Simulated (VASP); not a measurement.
Data:

```
CdTe
1.0
    6.39871     0.00000     0.00000
    0.00000     4.53348     0.00000
    0.00000     0.00000     4.53348
Cd Te
2 2
Direct
  0.00000   0.00000   0.00000
  0.50000   0.50000   0.50000
  0.25000   0.00000   0.50000
  0.75000   0.50000   0.00000
```

Method: LDA (Ceperley-Alder, Perdew-Zunger), VASP's LDA PAW potentials (set 64) (plane waves; VASP 6.6.1). Numerical set-up: 400 eV cut-off, 3×5×5 Γ-centred mesh, Gaussian smearing of 0.050 eV, potentials Cd Te.

Unless said otherwise, spin-orbit coupling is left out, though it shifts the bands of the heavy elements here.

Q: What does the run give for the energy per atom (σ→0), band gap (on the k-mesh)?

A: 
- band gap (on the k-mesh) = 0.65 eV
- energy per atom (σ→0) = -3.021 eV/atom

The absolute energy has meaning only against runs of the same code, potentials and settings.

The compound is CdTe in the zinc blende structure, in a four-atom tetragonal cell that the relaxation left slightly off cubic. It was relaxed first. The start is the result of an earlier pass.
